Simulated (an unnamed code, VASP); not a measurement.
# In2Se in two plane-wave programs, part 2 of 2

Aim: how closely do two programs agree when they are given the same cell, functional and k mesh? The cell is generated by rule, not measured, and may not be a known phase. The cell is taken from a series of runs on this material, whose earlier steps may have relaxed, scaled, displaced or heated it; both programs get it as it stands.

VASP 6.6.1 and the unnamed code.

So far. Step 2 (VASP: single point, PBEsol, pair 1): The run ends at a pressure of -0.22 GPa, with forces up to 0.23 eV/Å. Step 3 (unnamed code: single point, PBEsol, pair 1): The run ends at a pressure of -0.12 GPa, with forces up to 0.23 eV/Å.

## Step 5: VASP: single point, PBEsol, pair 2

Level of this step: PBEsol; plane waves and PAW (Se, In_d); invented cell (VASP).

With cell and atoms fixed, the geometry can't cause a difference; cores, projectors, grids and the points listed under the comparison can.

INCAR reads:

```
SYSTEM = In2Se
PREC = Accurate
ENCUT = 500
EDIFF = 1E-06
NELM = 120
ISMEAR = 1
SIGMA = 0.2
LREAL = .FALSE.
ALGO = Normal
GGA = PS
NBANDS = 79
LORBIT = 11
LWAVE = .FALSE.
LCHARG = .FALSE.
ISIF = 2
LASPH = .TRUE.
GGA_COMPAT = .FALSE.
KPAR = 2
```

POSCAR reads:

```
In2Se
1.0
   -6.6284302234      0.0000000000      0.0000000000
    0.0000000000     -6.6284302234     -6.6284302234
    0.0000000000     -6.6284302234      6.6284302234
Se In
4 8
Direct
    0.0000000000      0.5149349010      0.5000000000
    0.0000000000      0.9850650990      0.0000000000
    0.5000000000      0.9850650990      0.5000000000
    0.5000000000      0.5149349010      0.0000000000
    0.7500000000      0.2500000000      0.5000000000
    0.7500000000      0.7500000000      0.0000000000
    0.2500000000      0.0108857977      0.2500000000
    0.2500000000      0.4891142023      0.7500000000
    0.2500000000      0.0108857977      0.7500000000
    0.2500000000      0.4891142023      0.2500000000
    0.7500000000      0.7500000000      0.5000000000
    0.7500000000      0.2500000000      0.0000000000
```

KPOINTS reads:

```
Automatic mesh
0
Gamma
6 4 4
0 0 0
```

PAW data sets: Se and In_d (PBE family, release 64).

On the command line:

```sh
$ mpirun -np 2 vasp_std
```

Numbers of over 12 decimals in the logs are rounded to 6 here.

The program printed:

```text
[banner, memory and clock lines left out]
running    2 mpi-ranks, on    1 nodes
[...]
[... a notice as in an earlier step ...]

 LDA part: xc-table for (Slater+PW92), standard interpolation
 POSCAR, INCAR and KPOINTS ok, starting setup
[...]
entering main loop
       N       E                     dE             d eps       ncg     rms          rms(c)
DAV:   1     0.120797539285E+04    0.12080E+04   -0.53964E+04  5688   0.158E+03
DAV:   2     0.138939749061E+03   -0.10690E+04   -0.10395E+04  5744   0.417E+02
DAV:   3    -0.217865665339E+02   -0.16073E+03   -0.15279E+03  6719   0.182E+02
DAV:   4    -0.366142183249E+02   -0.14828E+02   -0.14288E+02  6665   0.523E+01
[...]
DAV:  24    -0.336188329648E+02    0.16859E-04   -0.10087E-04  7846   0.481E-02    0.772E-03
DAV:  25    -0.336188342500E+02   -0.12852E-05   -0.75495E-06  5693   0.115E-02    0.116E-02
DAV:  26    -0.336188343434E+02   -0.93394E-07   -0.40979E-07  3523   0.582E-03
   1 F= -.33618834E+02 E0= -.33615375E+02  d E =-.103775E-01
```

Parts of OUTCAR (step 5):

```text
  Total       -1.1434230     -1.0668986     -1.0668986     -0.0000000      0.0795250      0.0000000
  in kB       -3.1452519     -2.9347536     -2.9347536     -0.0000000      0.2187521      0.0000000
  external PRESSURE =      -3.0049197 kB  Pullay stress =       0.0000000 kB

 POSITION                                       TOTAL-FORCE (eV/Angst)
 -----------------------------------------------------------------------------------
      0.00000     -6.72743     -0.09899         0.031355     -0.141893     -0.141893
      0.00000     -6.52944     -6.52944         0.031355      0.141893      0.141893
     -3.31422     -9.84365     -3.21522        -0.031355      0.141893      0.141893
     -3.31422     -3.41321     -3.41321        -0.031355     -0.141893     -0.141893
     -4.97132     -4.97132      1.65711         0.000000      0.000000      0.000000
     -4.97132     -4.97132     -4.97132         0.000000      0.000000      0.000000
     -1.65711     -1.72926      1.58495        -0.000000     -0.252398     -0.252398
     -1.65711     -8.21338      1.72926         0.000000      0.252398      0.252398
     -1.65711     -5.04348      4.89917        -0.000000     -0.252398     -0.252398
     -1.65711     -4.89917     -1.58495         0.000000      0.252398      0.252398
     -4.97132     -8.28554     -1.65711         0.000000      0.000000      0.000000
     -4.97132     -1.65711     -1.65711         0.000000      0.000000      0.000000
 -----------------------------------------------------------------------------------
    total drift:                               -0.000000     -0.000000     -0.000000

  FREE ENERGIE OF THE ION-ELECTRON SYSTEM (eV)
  ---------------------------------------------------
  free  energy   TOTEN  =       -33.6188343434 eV

  energy  without entropy=      -33.6084568823  energy(sigma->0) =      -33.61537519

[... 2 parts as in an earlier step ...]

[... 1 further part left out ...]
[key lines of the parts left out:]
E-fermi :   1.5936
```

The run ends at a pressure of -0.30 GPa, with forces up to 0.36 eV/Å.

## Step 6: unnamed code: single point, PBEsol, pair 2

The same cell, functional, mesh and smearing now go to the unnamed code, which takes its cutoff from its data sets.

The cell is taken from a series of runs on this material, whose earlier steps may have relaxed, scaled, displaced or heated it; both programs get it as it stands.

input.yaml reads:

```yaml
crystal:
  lattice:
    - [-6.6284302234, 0.0, 0.0]
    - [0.0, -6.6284302234, -6.6284302234]
    - [0.0, -6.6284302234, 6.6284302234]
  atoms:
    - { symbol: Se, position: [0.0, 0.514934901, 0.5] }
    - { symbol: Se, position: [0.0, -0.014934901, 0.0] }
    - { symbol: Se, position: [0.5, -0.014934901, 0.5] }
    - { symbol: Se, position: [0.5, 0.514934901, 0.0] }
    - { symbol: In, position: [0.75, 0.25, 0.5] }
    - { symbol: In, position: [0.75, 0.75, 0.0] }
    - { symbol: In, position: [0.25, 0.0108857977, 0.25] }
    - { symbol: In, position: [0.25, 0.4891142023, 0.75] }
    - { symbol: In, position: [0.25, 0.0108857977, 0.75] }
    - { symbol: In, position: [0.25, 0.4891142023, 0.25] }
    - { symbol: In, position: [0.75, 0.75, 0.5] }
    - { symbol: In, position: [0.75, 0.25, 0.0] }
kpoints:
  mp_grid: { grid: [6, 4, 4] }
hamiltonian:
  xc: pbesol
scf:
  occupations: { method: methfessel_paxton, width: 0.2 }
output:
  forces: true
  stress: true
  eigenvalues: true
```

On the command line:

```sh
$ dft run input.yaml --threads 8 --pin off --max-ram 14336MiB --backend cpu --events-out ev --progress --plain --runs-dir out
```

The program printed:

```text
[...]
Crystal: 12 atoms, lattice volume = 582.455 Å³
Basis set: ecut = 420 eV, 11407 PW (Γ), exchange–correlation on 90×128×128 points (8 copies of the dense FFT grid, shifted against one another)
Bands: 101, of which v1, the nominal top of the filled ones, is band 84 counted from 1 (83 counted from 0)
Symmetry: 8 space group operations
[...]
k-points: 36 of 96
[...]
k-point 0: bands = [... 80 lower, 2.6206, 2.9408, 3.1225, 3.3275, 3.3570, 3.5705, 4.3768, 4.4600, ... 13 higher]
  k-point 1: bands = [... 80 lower, 2.6533, 3.0770, 3.0957, 3.3007, 3.3033, 3.4717, 4.1792, 4.1972, ... 13 higher]
  k-point 2: bands = [... 80 lower, 2.7003, 2.7003, 3.3180, 3.3180, 3.5055, 3.5055, 3.7183, 3.7183, ... 13 higher]
  k-point 35: bands = [... 80 lower, 2.5641, 2.5641, 3.0276, 3.0276, 4.2437, 4.2437, 4.4612, 4.4612, ... 13 higher]
[key lines of the parts left out:]
SCF converged after 9 iterations
Free energy (F): -65894.404253 eV
Fermi energy:    3.369216 eV
P = ⅓ Tr σ = -0.2875 GPa (-2.875 kbar)
```

Wall time 14 s (8 threads of Arm Neoverse V2, shared host); peak memory 3.3 GiB.

The run ends at a pressure of -0.29 GPa, with forces up to 0.36 eV/Å.

## Step 7: Differences

What differs besides the data sets and the points named for the pairs above, as far as they apply: the data sets hold 168 valence electrons in the unnamed code (on its default PAW (the set named soft_2) files) and 128 in VASP. Total energies have different zeros and are not compared.

Compared:

| quantity | unnamed code | VASP | difference |
| --- | --- | --- | --- |
| pressure (GPa) | -0.29 | -0.30 | +0.01 |

Forces on 8 of the 12 atoms, those with the largest forces and the largest differences (eV/Å; atoms numbered as in POSCAR):

| atom | unnamed code x, y, z | VASP x, y, z |
| --- | --- | --- |
| Se1 | 0.029, -0.141, -0.141 | 0.031, -0.142, -0.142 |
| Se2 | 0.029, 0.141, 0.141 | 0.031, 0.142, 0.142 |
| Se3 | -0.029, 0.141, 0.141 | -0.031, 0.142, 0.142 |
| Se4 | -0.029, -0.141, -0.141 | -0.031, -0.142, -0.142 |
| In7 | 0.000, -0.253, -0.253 | 0.000, -0.252, -0.252 |
| In8 | 0.000, 0.253, 0.253 | 0.000, 0.252, 0.252 |
| In9 | 0.000, -0.253, -0.253 | 0.000, -0.252, -0.252 |
| In10 | 0.000, 0.253, 0.253 | 0.000, 0.252, 0.252 |

The forces differ by 0.8 meV/Å r.m.s., which is 0.6 % of the r.m.s. force of 0.137 eV/Å (both taken over all components).

## Step 8: Results

```
r.m.s. force difference (single point, PBEsol, pair 1) : 0.36 meV/Å
r.m.s. force difference (single point, PBEsol, pair 2) : 0.83 meV/Å
```

**Reading.** The r.m.s. force difference is 0.83 meV/Å (single point, PBEsol, pair 2), within the 12 meV/Å picked in this series as the mark of a large difference. The data sets hold unlike numbers of valence electrons (168 in the unnamed code and 128 in VASP), so part of the differences may come from the potentials. How closely two codes agree says nothing of how well the functional describes the real material.

[Lines on the potential files, build, host, timing and source positions are cut from VASP's logs without a mark.]

[Logs are printed without paths, hosts, clocks, repeated set-up lines and the standing remarks that a program may print on its own settings, such as how far it seeks lower states.]

[Hosts, paths, dates, database ids (printed as entryN), source tags and the programs' standing remarks are cut or masked in the printed files.]

[VASP runs that did not converge can be left out without a line of their own.]
